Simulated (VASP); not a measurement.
Calculation: PBE GGA, VASP's PBE PAW potentials (set 64) (plane waves; VASP).

The input files of a VASP run:

### POSCAR
```
RuSi
1
    4.7315313841     0.0000000000     0.0000000000
   -0.0000000000     4.7315313841     0.0000000000
   -0.0000000000     0.0000000000     4.7315313841
Si Ru
4 4
Direct
  0.1623343234   0.3376656766   0.6623343234
  0.6623343234   0.1623343234   0.3376656766
  0.8376656766   0.8376656766   0.8376656766
  0.3376656766   0.6623343234   0.1623343234
  0.8704802812   0.6295197188   0.3704802812
  0.3704802812   0.8704802812   0.6295197188
  0.1295197188   0.1295197188   0.1295197188
  0.6295197188   0.3704802812   0.8704802812
```

### INCAR
```
SYSTEM  =  RuSi
PREC  =  Accurate; ENCUT  =  500; LREAL  =  .FALSE.
LASPH  =  .TRUE.
EDIFF  =  1E-6; NELM  =  100; ALGO  =  Normal
LMAXMIX  =  4
ISMEAR  =  0; SIGMA  =  0.05
GGA  =  PE
IBRION  =  2; NSW  =  40; ISIF  =  3
EDIFFG  =  -0.02
LWAVE  =  .FALSE.; LCHARG  =  .FALSE.
```

### KPOINTS
```
Automatic
0
Gamma
5 5 5
0 0 0
```

POTCAR, in this order: Si Ru_pv (PBE.64 set). Program: vasp_std.

Output

**OUTCAR**
```
 ion  position               nearest neighbor table
   1  0.162  0.338  0.662-   5 2.39   6 2.42   7 2.42   8 2.42   6 2.71   7 2.71   8 2.71   2 2.94
                             4 2.94   3 2.94   3 2.94   2 2.94   4 2.94
   2  0.662  0.162  0.338-   6 2.39   5 2.42   8 2.42   7 2.42   8 2.71   5 2.71   7 2.71   1 2.94
                             3 2.94   4 2.94   3 2.94   1 2.94   4 2.94
   3  0.838  0.838  0.838-   7 2.39   5 2.42   8 2.42   6 2.42   8 2.71   5 2.71   6 2.71   2 2.94
                             4 2.94   1 2.94   2 2.94   1 2.94   4 2.94
   4  0.338  0.662  0.162-   8 2.39   7 2.42   6 2.42   5 2.42   5 2.71   6 2.71   7 2.71   1 2.94
                             1 2.94   2 2.94   2 2.94   3 2.94   3 2.94
   5  0.870  0.630  0.370-   1 2.39   2 2.42   3 2.42   4 2.42   2 2.71   3 2.71   4 2.71   7 2.90
                             8 2.90   7 2.90   8 2.90   6 2.90   6 2.90
   6  0.370  0.870  0.630-   2 2.39   1 2.42   4 2.42   3 2.42   4 2.71   1 2.71   3 2.71   7 2.90
                             7 2.90   8 2.90   8 2.90   5 2.90   5 2.90
   7  0.130  0.130  0.130-   3 2.39   1 2.42   4 2.42   2 2.42   4 2.71   1 2.71   2 2.71   5 2.90
                             6 2.90   6 2.90   5 2.90   8 2.90   8 2.90
   8  0.630  0.370  0.870-   4 2.39   3 2.42   2 2.42   1 2.42   1 2.71   2 2.71   3 2.71   5 2.90
                             5 2.90   6 2.90   6 2.90   7 2.90   7 2.90
  LATTYP: Found a simple cubic cell.
 ALAT       =     4.7315313841
 Subroutine PRICEL returns:
 Original cell was already a primitive cell.
 Subroutine GETGRP returns: Found 12 space group operations
The static configuration has the point symmetry C_3 .
 The point group associated with its full space group is T   .
The dynamic configuration has the point symmetry C_3 .
 Subroutine INISYM returns: Found 12 space group operations
 Subroutine IBZKPT returns following result:
 Found     11 irreducible k-points:

 Following reciprocal coordinates:
            Coordinates               Weight
  0.000000  0.000000  0.000000      1.000000
  0.200000  0.000000  0.000000      6.000000
  0.400000  0.000000  0.000000      6.000000
  0.200000  0.200000  0.000000     12.000000
  0.400000  0.200000  0.000000     12.000000
 -0.200000  0.400000  0.000000     12.000000
  0.400000  0.400000  0.000000     12.000000
  0.200000  0.200000  0.200000      8.000000
  0.400000  0.200000  0.200000     24.000000
  0.400000  0.400000  0.200000     24.000000
  0.400000  0.400000  0.400000      8.000000
   k-points           NKPTS =     11   k-points in BZ     NKDIM =     11   number of bands    NBANDS=     43
   number of dos      NEDOS =    301   number of ions     NIONS =      8
   total plane-waves  NPLWV =  46656
   dimension x,y,z NGX =    36 NGY =   36 NGZ =   36
   dimension x,y,z NGXF=    72 NGYF=   72 NGZF=   72
   ions per type =               4   4
   PREC   = accura    normal or accurate (medium, high low for compatibility)
   ISTART =      0    job   : 0-new  1-cont  2-samecut
   ICHARG =      2    charge: 1-file 2-atom 10-const
   ISPIN  =      1    spin polarized calculation?
   LNONCOLLINEAR =      F non collinear calculations
   LSORBIT =      F    spin-orbit coupling
   INIWAV =      1    electr: 0-lowe 1-rand  2-diag
   ENCUT  =  500.0 eV  36.75 Ry    6.06 a.u.   8.63  8.63  8.63*2*pi/ulx,y,z
   NELM   =    100;   NELMIN=  2; NELMDL= -5     # of ELM steps
   EDIFF  = 0.1E-05   stopping-criterion for ELM
   LREAL  =      F    real-space projection
   NLSPLINE    = F    spline interpolate recip. space projectors
   LMAXMIX     =    4 max onsite mixed and CHGCAR
   VOSKOWN=      0    Vosko Wilk Nusair interpolation
   EDIFFG = -.2E-01   stopping-criterion for IOM
   NSW    =     40    number of steps for IOM
   NBLOCK =      1;   KBLOCK =     40    inner block; outer block
   IBRION =      2    ionic relax: 0-MD 1-quasi-New 2-CG
   NFREE  =      1    steps in history (QN), initial steepest desc. (CG)
   ISIF   =      3    stress and relaxation
   ISYM   =      2    0-nonsym 1-usesym 2-fastsym
   TEIN   =    0.0    initial temperature
   TEBEG  =    0.0;   TEEND  =   0.0 temperature during run
   SMASS  =  -3.00    Nose mass-parameter (am)
   PSTRESS=    0.0 pullay stress
   NELECT =      72.0000    total number of electrons
   EFERMI =   0.00;   METHOD = LEGACY
...
```

File OSZICAR:
```
       N       E                     dE             d eps       ncg     rms          rms(c)
DAV:   1     0.725115258186E+03    0.72512E+03   -0.40087E+04   970   0.165E+03
DAV:   2    -0.286538000644E+02   -0.75377E+03   -0.73757E+03   978   0.487E+02
DAV:   3    -0.659287941736E+02   -0.37275E+02   -0.36541E+02  1174   0.951E+01
DAV:   4    -0.667671302315E+02   -0.83834E+00   -0.83522E+00  1124   0.132E+01
DAV:   5    -0.667822250606E+02   -0.15095E-01   -0.15081E-01  1230   0.185E+00    0.315E+01
DAV:   6    -0.642358228108E+02    0.25464E+01   -0.22030E+01  1078   0.266E+01    0.718E+00
DAV:   7    -0.637931169363E+02    0.44271E+00   -0.31214E+00  1067   0.971E+00    0.717E+00
DAV:   8    -0.636855402883E+02    0.10758E+00   -0.41147E-01  1030   0.357E+00    0.769E-01
DAV:   9    -0.636841445664E+02    0.13957E-02   -0.17861E-02  1214   0.663E-01    0.473E-01
DAV:  10    -0.636836328247E+02    0.51174E-03   -0.26864E-03  1081   0.331E-01    0.118E-01
DAV:  11    -0.636836108505E+02    0.21974E-04   -0.26380E-04  1094   0.914E-02    0.534E-02
DAV:  12    -0.636836106596E+02    0.19096E-06   -0.16625E-05  1105   0.234E-02    0.116E-02
DAV:  13    -0.636836073696E+02    0.32899E-05   -0.25336E-06   697   0.949E-03    0.429E-03
DAV:  14    -0.636836070050E+02    0.36462E-06   -0.30222E-07   563   0.305E-03
   1 F= -.63683607E+02 E0= -.63683604E+02  d E =-.636836E+02
       N       E                     dE             d eps       ncg     rms          rms(c)
DAV:   1    -0.637454538045E+02   -0.61846E-01   -0.11454E+00   967   0.824E+00    0.225E+00
DAV:   2    -0.636921564419E+02    0.53297E-01   -0.56070E-01   991   0.440E+00    0.772E-01
DAV:   3    -0.636827018310E+02    0.94546E-02   -0.42928E-02   994   0.116E+00    0.192E-01
DAV:   4    -0.636823816718E+02    0.32016E-03   -0.60305E-03  1027   0.267E-01    0.737E-02
DAV:   5    -0.636823012366E+02    0.80435E-04   -0.54171E-04  1089   0.127E-01    0.561E-02
DAV:   6    -0.636823103776E+02   -0.91410E-05   -0.40804E-05  1107   0.335E-02    0.637E-03
DAV:   7    -0.636823094263E+02    0.95131E-06   -0.56401E-06   971   0.872E-03
   2 F= -.63682309E+02 E0= -.63682307E+02  d E =0.129758E-02
       N       E                     dE             d eps       ncg     rms          rms(c)
DAV:   1    -0.637115584808E+02   -0.29248E-01   -0.50284E-01   967   0.545E+00    0.153E+00
DAV:   2    -0.636878251999E+02    0.23733E-01   -0.23324E-01   988   0.287E+00    0.509E-01
DAV:   3    -0.636841473267E+02    0.36779E-02   -0.17334E-02   994   0.741E-01    0.128E-01
DAV:   4    -0.636840275689E+02    0.11976E-03   -0.23325E-03  1007   0.174E-01    0.459E-02
DAV:   5    -0.636840162599E+02    0.11309E-04   -0.17431E-04  1097   0.712E-02    0.412E-02
DAV:   6    -0.636840402656E+02   -0.24006E-04   -0.18025E-05  1000   0.222E-02    0.425E-03
DAV:   7    -0.636840407164E+02   -0.45088E-06   -0.13627E-06   614   0.549E-03
   3 F= -.63684041E+02 E0= -.63684038E+02  d E =-.433711E-03
```

### OUTCAR
```
------------------------ aborting loop because EDIFF is reached ----------------------------------------
  FORCE on cell =-STRESS in cart. coord.  units (eV):
  Direction    XX          YY          ZZ          XY          YZ          ZX
  --------------------------------------------------------------------------------------
  Total        0.0064588      0.0064588      0.0064588      0.0000000      0.0000000     -0.0000000
  in kB        0.0974663      0.0974663      0.0974663      0.0000000      0.0000000     -0.0000000
  external PRESSURE =       0.0974663 kB  Pullay stress =       0.0000000 kB
  volume of cell :      106.17
      direct lattice vectors                 reciprocal lattice vectors
     4.735174809  0.000000000  0.000000000     0.211185445  0.000000000  0.000000000
    -0.000000000  4.735174809  0.000000000    -0.000000000  0.211185445  0.000000000
    -0.000000000 -0.000000000  4.735174809    -0.000000000 -0.000000000  0.211185445
 POSITION                                       TOTAL-FORCE (eV/Angst)
 -----------------------------------------------------------------------------------
      0.76861      1.59898      3.13620         0.001059     -0.001059      0.001059
      3.13620      0.76861      1.59898         0.001059      0.001059     -0.001059
      3.96657      3.96657      3.96657        -0.001059     -0.001059     -0.001059
      1.59898      3.13620      0.76861        -0.001059      0.001059      0.001059
      4.12182      2.98095      1.75423         0.005110     -0.005110      0.005110
      1.75423      4.12182      2.98095         0.005110      0.005110     -0.005110
      0.61336      0.61336      0.61336        -0.005110     -0.005110     -0.005110
      2.98095      1.75423      4.12182        -0.005110      0.005110      0.005110
 -----------------------------------------------------------------------------------
    total drift:                                0.000000      0.000000      0.000000
  FREE ENERGIE OF THE ION-ELECTRON SYSTEM (eV)
  ---------------------------------------------------
  free  energy   TOTEN  =       -63.6840407164 eV

  energy  without entropy=      -63.6840354463  energy(sigma->0) =      -63.68403808

 reached required accuracy - stopping structural energy minimisation
```
(Selected blocks of OUTCAR.)

### CONTCAR
```
RuSi
   1.00000000000000
     4.7351748086622125    0.0000000000000000    0.0000000000000000
    -0.0000000000000000    4.7351748086622125    0.0000000000000000
    -0.0000000000000000   -0.0000000000000000    4.7351748086622125
  Si              Ru
     4     4
Direct
     0.1623188701815048    0.3376811298184952    0.6623188701815048
     0.6623188701815048    0.1623188701815048    0.3376811298184952
     0.8376811298184952    0.8376811298184952    0.8376811298184952
     0.3376811298184952    0.6623188701815048    0.1623188701815048
     0.8704675841576199    0.6295324158423801    0.3704675841576200
     0.3704675841576200    0.8704675841576199    0.6295324158423801
     0.1295324158423800    0.1295324158423800    0.1295324158423800
     0.6295324158423801    0.3704675841576200    0.8704675841576199
```

The compound is RuSi in the B20 structure. This run relaxes it. Symmetry was kept, so distortions that lower it aren't found.
